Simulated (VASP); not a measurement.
A 71-atom supercell of AlN (wurtzite) holds Al vacancy in charge state +0. It is relaxed twice with PBE, and the energies are then computed at these fixed geometries, with the total moment held at 1 and at 3 μB. Energies from HSE06 screened hybrid, VASP's PBE PAW potentials (set 64) (plane waves; VASP 6.6.1). Settings: PREC = Normal, LREAL = Auto, ISYM = 0, EDIFF = 1E-5, 400 eV cut-off, 1×1×1 Γ-centred mesh, Gaussian smearing of 0.050 eV, potentials Al N.

The supercell is sampled at Γ alone, which is coarse: total energies, pressure and levels can be off, energies of defects by several tenths of an eV.

**Question.** Which spin state lies lower, and by how much?

**Answer.** The state with 3 μB lies lower, by 0.16 eV. The 1 μB state is a broken-symmetry one: of the four N atoms around the vacancy, three carry moments of about 0.4 μB and the fourth an opposite one of about −0.5 μB, so it isn't a pure doublet.

The cell is a supercell with a defect, built from AlN (wurtzite). The cell's shape and the atoms' positions come from PBE.
